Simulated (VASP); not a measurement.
These are HSE06 screened hybrid (exact exchange on a k-mesh reduced by 3x3x1), VASP's PBE PAW potentials (set 64) (plane waves; VASP) values and carry that method's errors.

The input files of a VASP run:

**POSCAR**
```
PtSe2, 3 layers
1
    3.7486632987    -0.0000000000     0.0000000000
   -1.8743316494     3.2464376752     0.0000000000
   -0.0000000000    -0.0000000000    28.4652339584
Se Pt
6 3
Direct
  0.6666670000   0.3333330000   0.2819138780
  0.3333330000   0.6666670000   0.3730669933
  0.6666670000   0.3333330000   0.4546474536
  0.3333330000   0.6666670000   0.5453525464
  0.6666670000   0.3333330000   0.6269330067
  0.3333330000   0.6666670000   0.7180861220
  0.0000000000   0.0000000000   0.3280084570
  0.0000000000   0.0000000000   0.5000000000
  0.0000000000   0.0000000000   0.6719915430
```

**INCAR**
```
AEXX = 0.25
ALGO = Normal
EDIFF = 1E-5
ENCUT = 400
GGA = PE
HFSCREEN = 0.2
ISIF = 0
ISMEAR = 0
ISYM = 3
LASPH = .True.
LCHARG = .False.
LHFCALC = .True.
LMAXMIX = 6
LREAL = .False.
LVHAR = .True.
LWAVE = .False.
NELM = 50
NELMIN = 4
NKREDX = 3
NKREDY = 3
PREC = Normal
PRECFOCK = Fast
SIGMA = 0.05
SYMPREC = 1E-4
SYSTEM = PtSe2, 3 layers
```

**KPOINTS**
```
kpoints
0
Gamma
  12 12 1
```

POTCAR, in this order: Se Pt (PBE.64 set). Program: vasp_std. Read from the step before: WAVECAR.

Question: What will the output report for the number of irreducible k-points (NKPTS), largest plane-wave count, number of space-group operations, FFT grid (NGX, NGY, NGZ)?

Answer: 
| Item | Result |
|---|---|
| number of irreducible k-points (NKPTS) | 19 |
| largest plane-wave count | 6346 |
| number of space-group operations | 12 |
| FFT grid (NGX, NGY, NGZ) | 18 × 18 × 140 |

The cell is a sheet with vacuum, built from PtSe2 (1T layered). The cell's shape comes from a PBE relaxation.
